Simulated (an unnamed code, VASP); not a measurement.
# AlN (P6_3mc): VASP beside the unnamed code, part 2 of 2

One calculation is typed for both programs; each brings its own data sets. How far apart do they land? The cell is taken from a series of runs on this material, whose earlier steps may have relaxed, scaled, displaced or heated it; both programs get it as it stands.

VASP 6.6.1 and the unnamed code.

So far. Step 2 (VASP: single point, PBE): The run ends at a pressure of -0.30 GPa, with forces up to 0.014 eV/Å.

## 3. The unnamed code: single point, PBE

Level of this step: the unnamed code beside VASP: Kohn-Sham DFT, plane waves, PBE (unnamed code).

The unnamed code runs on its default PAW (the set named soft_2) files.

The same cell, functional, mesh and smearing now go to the unnamed code.

The input, input.yaml:

```yaml
crystal:
  lattice:
    - [12.5209048466, 0.0, 0.0]
    - [-6.2604524233, 10.8434216755, 0.0]
    - [0.0, 0.0, 15.0539412422]
  atoms:
    - { symbol: Al, position: [0.1666666667, 0.0833333333, 0.1657408159] }
    - { symbol: Al, position: [0.0833333333, 0.1666666667, 0.3324074825] }
    - { symbol: "N", position: [0.0833333333, 0.1666666667, 0.1262591841] }
    - { symbol: "N", position: [0.1666666667, 0.0833333333, 0.2929258508] }
    - { symbol: Al, position: [0.1666666667, 0.0833333333, 0.4990741492] }
    - { symbol: Al, position: [0.0833333333, 0.1666666667, 0.6657408159] }
    - { symbol: "N", position: [0.0833333333, 0.1666666667, 0.4595925175] }
    - { symbol: "N", position: [0.1666666667, 0.0833333333, 0.6262591841] }
    - { symbol: Al, position: [0.1666666667, 0.0833333333, 0.8324074825] }
    - { symbol: Al, position: [0.0833333333, 0.1666666667, 0.9990741492] }
    - { symbol: "N", position: [0.0833333333, 0.1666666667, 0.7929258508] }
    - { symbol: "N", position: [0.1666666667, 0.0833333333, 0.9595925175] }
    - { symbol: Al, position: [0.1666666667, 0.3333333333, 0.1657408159] }
    - { symbol: Al, position: [0.0833333333, 0.4166666667, 0.3324074825] }
    - { symbol: "N", position: [0.0833333333, 0.4166666667, 0.1262591841] }
    - { symbol: "N", position: [0.1666666667, 0.3333333333, 0.2929258508] }
    - { symbol: Al, position: [0.1666666667, 0.3333333333, 0.4990741492] }
    - { symbol: Al, position: [0.0833333333, 0.4166666667, 0.6657408159] }
    - { symbol: "N", position: [0.0833333333, 0.4166666667, 0.4595925175] }
    - { symbol: "N", position: [0.1666666667, 0.3333333333, 0.6262591841] }
    - { symbol: Al, position: [0.1666666667, 0.3333333333, 0.8324074825] }
    - { symbol: Al, position: [0.0833333333, 0.4166666667, 0.9990741492] }
    - { symbol: "N", position: [0.0833333333, 0.4166666667, 0.7929258508] }
    - { symbol: "N", position: [0.1666666667, 0.3333333333, 0.9595925175] }
    - { symbol: Al, position: [0.1666666667, 0.5833333333, 0.1657408159] }
    - { symbol: Al, position: [0.0833333333, 0.6666666667, 0.3324074825] }
    - { symbol: "N", position: [0.0833333333, 0.6666666667, 0.1262591841] }
    - { symbol: "N", position: [0.1666666667, 0.5833333333, 0.2929258508] }
    - { symbol: Al, position: [0.1666666667, 0.5833333333, 0.4990741492] }
    - { symbol: Al, position: [0.0833333333, 0.6666666667, 0.6657408159] }
    - { symbol: "N", position: [0.0833333333, 0.6666666667, 0.4595925175] }
    - { symbol: "N", position: [0.1666666667, 0.5833333333, 0.6262591841] }
    - { symbol: Al, position: [0.1666666667, 0.5833333333, 0.8324074825] }
    - { symbol: Al, position: [0.0833333333, 0.6666666667, 0.9990741492] }
    - { symbol: "N", position: [0.0833333333, 0.6666666667, 0.7929258508] }
    - { symbol: "N", position: [0.1666666667, 0.5833333333, 0.9595925175] }
    - { symbol: Al, position: [0.1666666667, 0.8333333333, 0.1657408159] }
    - { symbol: Al, position: [0.0833333333, 0.9166666667, 0.3324074825] }
    - { symbol: "N", position: [0.0833333333, 0.9166666667, 0.1262591841] }
    - { symbol: "N", position: [0.1666666667, 0.8333333333, 0.2929258508] }
    - { symbol: Al, position: [0.1666666667, 0.8333333333, 0.4990741492] }
    - { symbol: Al, position: [0.0833333333, 0.9166666667, 0.6657408159] }
    - { symbol: "N", position: [0.0833333333, 0.9166666667, 0.4595925175] }
    - { symbol: "N", position: [0.1666666667, 0.8333333333, 0.6262591841] }
    - { symbol: Al, position: [0.1666666667, 0.8333333333, 0.8324074825] }
    - { symbol: Al, position: [0.0833333333, 0.9166666667, 0.9990741492] }
    - { symbol: "N", position: [0.0833333333, 0.9166666667, 0.7929258508] }
    - { symbol: "N", position: [0.1666666667, 0.8333333333, 0.9595925175] }
    - { symbol: Al, position: [0.4166666667, 0.0833333333, 0.1657408159] }
    - { symbol: Al, position: [0.3333333333, 0.1666666667, 0.3324074825] }
    - { symbol: "N", position: [0.3333333333, 0.1666666667, 0.1262591841] }
    - { symbol: "N", position: [0.4166666667, 0.0833333333, 0.2929258508] }
    - { symbol: Al, position: [0.4166666667, 0.0833333333, 0.4990741492] }
    - { symbol: Al, position: [0.3333333333, 0.1666666667, 0.6657408159] }
    - { symbol: "N", position: [0.3333333333, 0.1666666667, 0.4595925175] }
    - { symbol: "N", position: [0.4166666667, 0.0833333333, 0.6262591841] }
    - { symbol: Al, position: [0.4166666667, 0.0833333333, 0.8324074825] }
    - { symbol: Al, position: [0.3333333333, 0.1666666667, 0.9990741492] }
    - { symbol: "N", position: [0.3333333333, 0.1666666667, 0.7929258508] }
    - { symbol: "N", position: [0.4166666667, 0.0833333333, 0.9595925175] }
    - { symbol: Al, position: [0.4166666667, 0.3333333333, 0.1657408159] }
    - { symbol: Al, position: [0.3333333333, 0.4166666667, 0.3324074825] }
    - { symbol: "N", position: [0.3333333333, 0.4166666667, 0.1262591841] }
    - { symbol: "N", position: [0.4166666667, 0.3333333333, 0.2929258508] }
    - { symbol: Al, position: [0.4166666667, 0.3333333333, 0.4990741492] }
    - { symbol: Al, position: [0.3333333333, 0.4166666667, 0.6657408159] }
    - { symbol: "N", position: [0.3333333333, 0.4166666667, 0.4595925175] }
    - { symbol: "N", position: [0.4166666667, 0.3333333333, 0.6262591841] }
    - { symbol: Al, position: [0.4166666667, 0.3333333333, 0.8324074825] }
    - { symbol: Al, position: [0.3333333333, 0.4166666667, 0.9990741492] }
    - { symbol: "N", position: [0.3333333333, 0.4166666667, 0.7929258508] }
    - { symbol: "N", position: [0.4166666667, 0.3333333333, 0.9595925175] }
    - { symbol: Al, position: [0.4166666667, 0.5833333333, 0.1657408159] }
    - { symbol: Al, position: [0.3333333333, 0.6666666667, 0.3324074825] }
    - { symbol: "N", position: [0.3333333333, 0.6666666667, 0.1262591841] }
    - { symbol: "N", position: [0.4166666667, 0.5833333333, 0.2929258508] }
    - { symbol: Al, position: [0.4166666667, 0.5833333333, 0.4990741492] }
    - { symbol: Al, position: [0.3333333333, 0.6666666667, 0.6657408159] }
    - { symbol: "N", position: [0.3333333333, 0.6666666667, 0.4595925175] }
    - { symbol: "N", position: [0.4166666667, 0.5833333333, 0.6262591841] }
    - { symbol: Al, position: [0.4166666667, 0.5833333333, 0.8324074825] }
    - { symbol: Al, position: [0.3333333333, 0.6666666667, 0.9990741492] }
    - { symbol: "N", position: [0.3333333333, 0.6666666667, 0.7929258508] }
    - { symbol: "N", position: [0.4166666667, 0.5833333333, 0.9595925175] }
    - { symbol: Al, position: [0.4166666667, 0.8333333333, 0.1657408159] }
    - { symbol: Al, position: [0.3333333333, 0.9166666667, 0.3324074825] }
    - { symbol: "N", position: [0.3333333333, 0.9166666667, 0.1262591841] }
    - { symbol: "N", position: [0.4166666667, 0.8333333333, 0.2929258508] }
    - { symbol: Al, position: [0.4166666667, 0.8333333333, 0.4990741492] }
    - { symbol: Al, position: [0.3333333333, 0.9166666667, 0.6657408159] }
    - { symbol: "N", position: [0.3333333333, 0.9166666667, 0.4595925175] }
    - { symbol: "N", position: [0.4166666667, 0.8333333333, 0.6262591841] }
    - { symbol: Al, position: [0.4166666667, 0.8333333333, 0.8324074825] }
    - { symbol: Al, position: [0.3333333333, 0.9166666667, 0.9990741492] }
    - { symbol: "N", position: [0.3333333333, 0.9166666667, 0.7929258508] }
    - { symbol: "N", position: [0.4166666667, 0.8333333333, 0.9595925175] }
    - { symbol: Al, position: [0.6666666667, 0.0833333333, 0.1657408159] }
    - { symbol: Al, position: [0.5833333333, 0.1666666667, 0.3324074825] }
    - { symbol: "N", position: [0.5833333333, 0.1666666667, 0.1262591841] }
    - { symbol: "N", position: [0.6666666667, 0.0833333333, 0.2929258508] }
    - { symbol: Al, position: [0.6666666667, 0.0833333333, 0.4990741492] }
    - { symbol: Al, position: [0.5833333333, 0.1666666667, 0.6657408159] }
    - { symbol: "N", position: [0.5833333333, 0.1666666667, 0.4595925175] }
    - { symbol: "N", position: [0.6666666667, 0.0833333333, 0.6262591841] }
    - { symbol: Al, position: [0.6666666667, 0.0833333333, 0.8324074825] }
    - { symbol: Al, position: [0.5833333333, 0.1666666667, 0.9990741492] }
    - { symbol: "N", position: [0.5833333333, 0.1666666667, 0.7929258508] }
    - { symbol: "N", position: [0.6666666667, 0.0833333333, 0.9595925175] }
    - { symbol: Al, position: [0.6666666667, 0.3333333333, 0.1657408159] }
    - { symbol: Al, position: [0.5833333333, 0.4166666667, 0.3324074825] }
    - { symbol: "N", position: [0.5833333333, 0.4166666667, 0.1262591841] }
    - { symbol: "N", position: [0.6666666667, 0.3333333333, 0.2929258508] }
    - { symbol: Al, position: [0.6666666667, 0.3333333333, 0.4990741492] }
    - { symbol: Al, position: [0.5833333333, 0.4166666667, 0.6657408159] }
    - { symbol: "N", position: [0.5833333333, 0.4166666667, 0.4595925175] }
    - { symbol: "N", position: [0.6666666667, 0.3333333333, 0.6262591841] }
    - { symbol: Al, position: [0.6666666667, 0.3333333333, 0.8324074825] }
    - { symbol: Al, position: [0.5833333333, 0.4166666667, 0.9990741492] }
    - { symbol: "N", position: [0.5833333333, 0.4166666667, 0.7929258508] }
    - { symbol: "N", position: [0.6666666667, 0.3333333333, 0.9595925175] }
    - { symbol: Al, position: [0.6666666667, 0.5833333333, 0.1657408159] }
    - { symbol: Al, position: [0.5833333333, 0.6666666667, 0.3324074825] }
    - { symbol: "N", position: [0.5833333333, 0.6666666667, 0.1262591841] }
    - { symbol: "N", position: [0.6666666667, 0.5833333333, 0.2929258508] }
    - { symbol: Al, position: [0.6666666667, 0.5833333333, 0.4990741492] }
    - { symbol: Al, position: [0.5833333333, 0.6666666667, 0.6657408159] }
    - { symbol: "N", position: [0.5833333333, 0.6666666667, 0.4595925175] }
    - { symbol: "N", position: [0.6666666667, 0.5833333333, 0.6262591841] }
    - { symbol: Al, position: [0.6666666667, 0.5833333333, 0.8324074825] }
    - { symbol: Al, position: [0.5833333333, 0.6666666667, 0.9990741492] }
    - { symbol: "N", position: [0.5833333333, 0.6666666667, 0.7929258508] }
    - { symbol: "N", position: [0.6666666667, 0.5833333333, 0.9595925175] }
    - { symbol: Al, position: [0.6666666667, 0.8333333333, 0.1657408159] }
    - { symbol: Al, position: [0.5833333333, 0.9166666667, 0.3324074825] }
    - { symbol: "N", position: [0.5833333333, 0.9166666667, 0.1262591841] }
    - { symbol: "N", position: [0.6666666667, 0.8333333333, 0.2929258508] }
    - { symbol: Al, position: [0.6666666667, 0.8333333333, 0.4990741492] }
    - { symbol: Al, position: [0.5833333333, 0.9166666667, 0.6657408159] }
    - { symbol: "N", position: [0.5833333333, 0.9166666667, 0.4595925175] }
    - { symbol: "N", position: [0.6666666667, 0.8333333333, 0.6262591841] }
    - { symbol: Al, position: [0.6666666667, 0.8333333333, 0.8324074825] }
    - { symbol: Al, position: [0.5833333333, 0.9166666667, 0.9990741492] }
    - { symbol: "N", position: [0.5833333333, 0.9166666667, 0.7929258508] }
    - { symbol: "N", position: [0.6666666667, 0.8333333333, 0.9595925175] }
    - { symbol: Al, position: [0.9166666667, 0.0833333333, 0.1657408159] }
    - { symbol: Al, position: [0.8333333333, 0.1666666667, 0.3324074825] }
    - { symbol: "N", position: [0.8333333333, 0.1666666667, 0.1262591841] }
    - { symbol: "N", position: [0.9166666667, 0.0833333333, 0.2929258508] }
    - { symbol: Al, position: [0.9166666667, 0.0833333333, 0.4990741492] }
    - { symbol: Al, position: [0.8333333333, 0.1666666667, 0.6657408159] }
    - { symbol: "N", position: [0.8333333333, 0.1666666667, 0.4595925175] }
    - { symbol: "N", position: [0.9166666667, 0.0833333333, 0.6262591841] }
    - { symbol: Al, position: [0.9166666667, 0.0833333333, 0.8324074825] }
    - { symbol: Al, position: [0.8333333333, 0.1666666667, 0.9990741492] }
    - { symbol: "N", position: [0.8333333333, 0.1666666667, 0.7929258508] }
    - { symbol: "N", position: [0.9166666667, 0.0833333333, 0.9595925175] }
    - { symbol: Al, position: [0.9166666667, 0.3333333333, 0.1657408159] }
    - { symbol: Al, position: [0.8333333333, 0.4166666667, 0.3324074825] }
    - { symbol: "N", position: [0.8333333333, 0.4166666667, 0.1262591841] }
    - { symbol: "N", position: [0.9166666667, 0.3333333333, 0.2929258508] }
    - { symbol: Al, position: [0.9166666667, 0.3333333333, 0.4990741492] }
    - { symbol: Al, position: [0.8333333333, 0.4166666667, 0.6657408159] }
    - { symbol: "N", position: [0.8333333333, 0.4166666667, 0.4595925175] }
    - { symbol: "N", position: [0.9166666667, 0.3333333333, 0.6262591841] }
    - { symbol: Al, position: [0.9166666667, 0.3333333333, 0.8324074825] }
    - { symbol: Al, position: [0.8333333333, 0.4166666667, 0.9990741492] }
    - { symbol: "N", position: [0.8333333333, 0.4166666667, 0.7929258508] }
    - { symbol: "N", position: [0.9166666667, 0.3333333333, 0.9595925175] }
    - { symbol: Al, position: [0.9166666667, 0.5833333333, 0.1657408159] }
    - { symbol: Al, position: [0.8333333333, 0.6666666667, 0.3324074825] }
    - { symbol: "N", position: [0.8333333333, 0.6666666667, 0.1262591841] }
    - { symbol: "N", position: [0.9166666667, 0.5833333333, 0.2929258508] }
    - { symbol: Al, position: [0.9166666667, 0.5833333333, 0.4990741492] }
    - { symbol: Al, position: [0.8333333333, 0.6666666667, 0.6657408159] }
    - { symbol: "N", position: [0.8333333333, 0.6666666667, 0.4595925175] }
    - { symbol: "N", position: [0.9166666667, 0.5833333333, 0.6262591841] }
    - { symbol: Al, position: [0.9166666667, 0.5833333333, 0.8324074825] }
    - { symbol: Al, position: [0.8333333333, 0.6666666667, 0.9990741492] }
    - { symbol: "N", position: [0.8333333333, 0.6666666667, 0.7929258508] }
    - { symbol: "N", position: [0.9166666667, 0.5833333333, 0.9595925175] }
    - { symbol: Al, position: [0.9166666667, 0.8333333333, 0.1657408159] }
    - { symbol: Al, position: [0.8333333333, 0.9166666667, 0.3324074825] }
    - { symbol: "N", position: [0.8333333333, 0.9166666667, 0.1262591841] }
    - { symbol: "N", position: [0.9166666667, 0.8333333333, 0.2929258508] }
    - { symbol: Al, position: [0.9166666667, 0.8333333333, 0.4990741492] }
    - { symbol: Al, position: [0.8333333333, 0.9166666667, 0.6657408159] }
    - { symbol: "N", position: [0.8333333333, 0.9166666667, 0.4595925175] }
    - { symbol: "N", position: [0.9166666667, 0.8333333333, 0.6262591841] }
    - { symbol: Al, position: [0.9166666667, 0.8333333333, 0.8324074825] }
    - { symbol: Al, position: [0.8333333333, 0.9166666667, 0.9990741492] }
    - { symbol: "N", position: [0.8333333333, 0.9166666667, 0.7929258508] }
    - { symbol: "N", position: [0.9166666667, 0.8333333333, 0.9595925175] }
basis:
  ecutwfc: 420
  xc_grid: 2
hamiltonian:
  xc: pbe
kpoints:
  mp_grid: { grid: [1, 1, 1] }
scf:
  occupations: { method: fermi_dirac, width: 0.01 }
  max_iter: 80
```

Launch:

```console
dft run input.yaml --threads 4 --pin off --max-ram 18841MiB --backend cpu --events-out ev --progress --plain --runs-dir out
```

Numbers of over 12 decimals in the logs are rounded to 6 here.

The program printed:

```text
Engine: dft, aarch64-unknown-linux-gnu
Pseudopotentials: kind: paw
Pseudopotential: Al, paw, valence charge 3, recommended cutoff 420 eV (normal), Al.paw
Pseudopotential: N, paw, valence charge 5, recommended cutoff 420 eV (normal), N.paw
Functional definition: PBE
  parameter kappa = 0.804
  parameter beta = 0.066725
  exchange = pbe_x(kappa = kappa, mu = beta*pi^2/3)
  correlation = pbe_c(beta = beta)
Crystal: 192 atoms, lattice volume = 2043.865 Å³
Basis set: ecut = 420 eV, 39903 PW (Γ), exchange–correlation on 180×180×216 points (8 copies of the dense FFT grid, shifted against one another)
Bands: 576, of which v1, the nominal top of the filled ones, is band 384 counted from 1 (383 counted from 0)
Symmetry: 576 space group operations
Space group: P63mc (ITA 186), of the structure as read, at distance tolerance 1.3e-4 Å
k-points: 1
Non-local potential: Al, projectors of the file, l = 0: 2, l = 1: 2, l = 2: 1
Non-local potential: N, projectors of the file, l = 0: 2, l = 1: 2, l = 2: 1
PAW form: soft (Blöchl's): semilocal exchange-correlation on the pseudo side does not see the compensation charge
PAW one-centre angular grid: Al, 110 points (default); XC on 64 Gauss nodes
PAW one-centre angular grid: N, 110 points (default); XC on 64 Gauss nodes
Initial density: superposition of atomic densities (neutral atoms: chi_scale 0, normalization atom), corrected by the library's trained network
Initial wavefunctions: pseudopotential atomic-orbital guess
Functional: x = pbe(κ = 0.804, μ = 0.219515), c = pbe(β = 0.066725)
SCF iter   1: F=—  HF=-88726.819439 eV  |F-HF|=—  |Δ(HF+E_count)|=         —  Δρ=9.64e-4  dr2=9.88e-3  ethr=1.77e-3  ⟨swp⟩=6.0  Hψ=2634  notcnv=0  defer=50
preconditioner: auto → Resta (q_TF=auto, 2.318 Å⁻¹)  ε∞=4.1  [insulator: Δε(μ)=4.030 eV  Ē_g=12.984 eV  σ=0.010 eV  W_gap=1.00  n_scr=436 (ndim 8)  ℏωp=22.8 eV  f_vac=0.000  D(μ)=0.00/eV (n_scr^D=0)  ε∞_Penn≈4.1]
SCF iter   2: F=—  HF=-88726.816507 eV  |F-HF|=—  |Δ(HF+E_count)|=   2.93e-3  Δρ=4.48e-4  dr2=1.37e-3  ethr=1.29e-6  ⟨swp⟩=2.0  Hψ=1054  notcnv=0  defer=185
SCF iter   3: F=—  HF=-88726.820511 eV  |F-HF|=—  |Δ(HF+E_count)|=   4.00e-3  Δρ=1.32e-4  dr2=1.50e-4  ethr=1.79e-7  ⟨swp⟩=3.0  Hψ=951  notcnv=0  defer=54
automatic band count: iteration 3 solves 445 bands in place of 576: the levels show a gap, and the empty bands left out lie too high to hold charge; the band table lists the bands solved (type scf.n_extra_bands for more)
SCF iter   4: F=—  HF=-88726.806940 eV  |F-HF|=—  |Δ(HF+E_count)|=   1.36e-2  Δρ=1.57e-5  dr2=4.02e-6  ethr=1.96e-8  ⟨swp⟩=2.0  Hψ=775  notcnv=0  defer=54
iter 5 did not close the SCF: its close was put off for the readings that it lacked (scf_convergence_deferred on its scf_iter line)
SCF iter   5: F=-88726.806947 eV  HF=-88726.806947 eV  |F-HF|=1.14e-7  |Δ(HF+E_count)|=   6.72e-6  Δρ=2.82e-6  dr2=1.37e-7  ethr=5.24e-10  ⟨swp⟩=2.0  Hψ=762  notcnv=0  defer=54
SCF iter   6: F=-88726.806947 eV  HF=-88726.806947 eV  |F-HF|=7.80e-9  |Δ(HF+E_count)|=   1.38e-7  Δρ=5.92e-7  dr2=6.69e-9  ethr=1.79e-11  ⟨swp⟩=1.0  Hψ=1172  notcnv=0
SCF 1 converged in 6 iterations: F = -88726.806947 eV  dr2 = 6.69e-9
  greatest PAW one-centre occupation: 0.786 electrons in one spin orbital (limit 2), on the N atom at site 191 (counted from 0), in its partial waves of l = 0
SCF converged after 6 iterations
Free energy (F): -88726.806947 eV
Harris-Foulkes:  -88726.806947 eV  (|F-HF|=7.80e-9)
Internal energy: -88726.806947 eV  (E = F + TS)
E sigma→0 (E₀):  -88726.806947 eV
Fermi energy:    8.971848 eV
--- Per-component energies (eV) ---
  E_band       = 1347.391372
  E_kinetic    = 15240.495843
  E_local      = -21689.266037  (includes V_loc(G=0)·N_el)
  E_nonlocal   = 5301.060174
  E_hartree    = 7527.887899
  E_xc         = -9756.521909
  E_vxc        = -10338.973157  (∫ρ·V_xc dr)
  E_paw        = -57124.013303  (= ΣΔE_a)
  E_vpaw       = -2221.708088  (= ΣTr[D̂ρ^β])
  E_aug_tail   = 0.009393  (compensation charges beyond the density's cutoff)
  E_ewald      = -28226.459007
  E_smearing   = -0.000000  (= −TS)
  E_closure    = -0.000000  (closes the sum)
  Σ components = -88726.806947   (vs F -88726.806947, Δ=0.00e0)
```

Wall time 19 s (4 threads of Arm Neoverse V2, shared host); peak memory 3 GiB.

Reading the cycles: dr2 is the Hartree energy of the density residual (eV), the measure of convergence; HF is the Harris–Foulkes estimate of the energy, which meets the free energy F at convergence.

## 4. Comparison

Known differences besides the potentials themselves: the cutoff is 420 eV in the unnamed code and 520 eV in VASP (PREC = Accurate, projectors in real space). Total energies have different zeros and are not compared.

The two programs side by side:

```csv
quantity,unnamed code,VASP,difference
gap on the k mesh (eV),4.029,4.038,-0.009
```

A gap on the mesh is an upper bound, since the band edges may lie between its points.

## 5. Summary of results

| Property | Result |
| --- | --- |
| difference in gap on the k mesh (single point, PBE) | -0.0092 eV |

What this shows: The difference in gap on the k mesh is -0.0092 eV (single point, PBE), within the 0.08 eV picked in this series as the mark of a large difference. How closely two codes agree says nothing of how well the functional describes the real material.

[Lines on the potential files, build, host, timing and source positions are cut from VASP's logs without a mark.]

[Logs are printed without paths, hosts, clocks, repeated set-up lines and the standing remarks that a program may print on its own settings, such as how far it seeks lower states.]

[Hosts, paths, dates, database ids (printed as entryN), source tags and the programs' standing remarks are cut or masked in the printed files.]

[VASP runs that did not converge can be left out without a line of their own.]
